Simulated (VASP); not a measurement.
# ZnSe (P1) in VASP: notebook, part 2 of 2

VASP 6.6.1. Earlier steps stand in the parts before.

## Step 4: Single point, PBEsol

Input file INCAR:

```
PREC = Accurate ; ENCUT = 520
EDIFF = 1E-7 ; ISMEAR = -1
SIGMA = 0.069 ; LREAL = Auto
LASPH = True ; NELM = 60
ALGO = Normal ; ISIF = 2
LWAVE = False ; LCHARG = False
GGA = PS ; NBANDS = 86
```

Input file KPOINTS:

```
Automatic mesh
0
Gamma
  2 2 2
```

Input file POSCAR:

```
ZnSe
1.0
    0.0000000000      5.3175155810      5.3175155810
    5.3175155810      0.0000000000      5.3175155810
    5.3175155810      5.3175155810      0.0000000000
Zn Se
8 8
Direct
    0.0129190971     -0.0020235954     -0.0369318147
    0.0217894049      0.0062264980      0.4602911760
    0.0429768369      0.5010926549     -0.0095947063
   -0.0597579819      0.5488305498      0.5127046566
    0.4304006195      0.0471438205      0.0708251803
    0.5675250884     -0.0132378550      0.4805636130
    0.5543876562      0.4248322296      0.0079076402
    0.4909923554      0.4881199614      0.5260327793
    0.2244488957      0.2890687346      0.3193862762
    0.2953615229      0.2204626356      0.7790868568
    0.2061130773      0.7410959949      0.2554643196
    0.2324312889      0.7420647744      0.7363677530
    0.7608178929      0.2308027088      0.2558070549
    0.7757652868      0.2517822430      0.7332397885
    0.6831982802      0.8023851430      0.2195514958
    0.7104478478      0.7175417621      0.7746270673
```

Potentials or basis: VASP PAW PBE potentials, release 64 (Zn, Se).

Launch:

```console
> cat potpaw_PBE.64/Zn/POTCAR potpaw_PBE.64/Se/POTCAR > POTCAR
> mpirun -np 1 vasp_std > vasp.out
```

OUTCAR:

```text
PREC = Accurate
   ENCUT = 520
   EDIFF = 1E-7
   ISMEAR = -1
   LREAL = Auto
   LASPH = True
   NELM = 60
   ISIF = 2
   GGA = PS

 ion  position               nearest neighbor table
   1  0.013  0.998  0.963-  14 2.49  12 2.57  11 2.61  10 2.74  13 2.80  15 2.84
   2  0.022  0.006  0.460-  13 2.48  11 2.54  12 2.60   9 2.71  14 2.76   5 3.03
   3  0.043  0.501  0.990-  12 2.32  10 2.63   9 2.79
   4  0.940  0.549  0.513-  16 2.32   9 2.46  11 2.46  14 2.51
[... 917 lines left out ...]
  Total        8.7729006      7.4954991      7.8531534     -2.0597245      0.7760721      1.3010262
  in kB       46.7409444     39.9351047     41.8406434    -10.9739608      4.1348177      6.9317091
  external PRESSURE =      42.8388975 kB  Pullay stress =       0.0000000 kB

 VOLUME and BASIS-vectors are now :
 -----------------------------------------------------------------------------
  energy-cutoff  :      520.00
  volume of cell :      300.72
      direct lattice vectors                 reciprocal lattice vectors
     0.000000000  5.317515581  5.317515581    -0.094028874  0.094028874  0.094028874
     5.317515581  0.000000000  5.317515581     0.094028874 -0.094028874  0.094028874
     5.317515581  5.317515581  0.000000000     0.094028874  0.094028874 -0.094028874

 POSITION                                       TOTAL-FORCE (eV/Angst)
 -----------------------------------------------------------------------------------
     10.42789      5.18983      5.37545         0.022938      0.608713      0.074471
      2.48072      2.56347      0.14898        -0.130050      0.669554      0.054489
      7.93106      5.49503      2.89310        -0.030726     -0.048870     -0.883130
      5.64473      7.72607      7.91817        -0.311373      0.079861      0.150530
      0.62730      2.66528      2.53935         0.143473     -1.683960     -0.244018
      7.80253      5.57323      8.26495         0.146530     -0.110815     -0.956341
[... 8 lines left out ...]
      5.43416      4.80039      7.89961        -0.828253      2.163182     -0.245398
      7.93463      7.89691      7.59336         0.820447      0.474571      0.088311
 -----------------------------------------------------------------------------------
    total drift:                                0.007398      0.004367     -0.016362

  FREE ENERGIE OF THE ION-ELECTRON SYSTEM (eV)
  ---------------------------------------------------
  free  energy   TOTEN  =       -47.9527434872 eV

  energy  without entropy=      -47.9117447916  energy(sigma->0) =      -47.93224414
```

Run time: 13 min. Hardware: 1 thread of Intel Xeon 8259CL, shared host; peak memory 0.5 GiB.

Results:

```yaml
Free_energy: -47.9527 eV
Pressure: 4.3 GPa
Largest_force: 2.329 eV/Å
Band_gap_on_the_k_mesh: 0.09 eV (least direct gap 0.39 eV)
```

Forces on the atoms (eV/Å):
```
Zn   0.023  0.609  0.074
Zn  -0.130  0.670  0.054
Zn  -0.031 -0.049 -0.883
Zn  -0.311  0.080  0.151
Zn   0.143 -1.684 -0.244
Zn   0.147 -0.111 -0.956
Zn   0.765 -0.556 -0.275
Zn  -0.451 -0.318  0.395
Se  -1.531 -0.411  0.023
Se   0.381 -0.212 -0.581
Se   0.580 -0.140  0.686
Se   0.451 -0.469  0.726
Se   0.645  0.210  1.271
Se  -0.674 -0.257 -0.285
Se  -0.828  2.163 -0.245
Se   0.820  0.475  0.088
```

Stress tensor (GPa, compression positive):
```
 4.67 -1.10  0.69
-1.10  3.99  0.41
 0.69  0.41  4.18
```

Levels at points of the mesh, in eV from the valence-band top:
| k point | band 70 | band 71 | band 72 | band 73 | band 74 | band 75 |
| --- | --- | --- | --- | --- | --- | --- |
| (0.00, 0.00, 0.00) | -0.44 | -0.36 | -0.30 | 0.09 | 0.23 | 0.54 |
| (0.50, 0.00, 0.00) | -0.88 | -0.50 | -0.13 | 1.28 | 1.44 | 1.55 |
| (0.00, 0.50, 0.00) | -0.85 | -0.36 | 0.00 | 1.02 | 1.38 | 1.54 |
| (0.00, 0.00, 0.50) | -0.80 | -0.61 | -0.10 | 1.23 | 1.43 | 1.52 |
| (0.50, 0.50, 0.50) | -0.77 | -0.56 | -0.22 | 1.30 | 1.41 | 1.66 |
| (0.50, 0.50, 0.00) | -0.57 | -0.45 | -0.29 | 1.69 | 1.93 | 2.50 |
| (0.00, 0.50, 0.50) | -0.46 | -0.44 | -0.27 | 1.62 | 2.14 | 2.65 |
| (0.50, 0.00, 0.50) | -0.65 | -0.43 | -0.40 | 1.73 | 1.80 | 2.34 |

Caveat: the k points lie up to 0.51 Å⁻¹ apart; the atoms stand as in a frame of molecular dynamics; the PAW data sets were made with another functional, which shifts forces and pressure a little. A k mesh can miss the band edges.

## Step 5: Summary

```csv
cell,gap on the mesh (eV),pressure (GPa),largest force (eV/Å)
"as given, atomic positions A",-,1.0,1.43
"as given, atomic positions B",0.09,3.4,1.94
"as given, atomic positions C",0.09,4.3,2.33
```

Alike in all rows: task single point; level PBEsol; potentials or basis VASP PAW PBE potentials, release 64 (Zn, Se); no spin polarisation; k mesh 2 × 2 × 2; cutoff (eV) 520; smearing fermi-dirac 0.069 eV.

Caveats: all runs use coarse meshes; the atoms stand as in a frame of molecular dynamics; the PAW data sets were made with another functional, which shifts forces and pressure a little.

Total energies depend on the potentials used, so only differences within one code and one set of settings carry meaning.
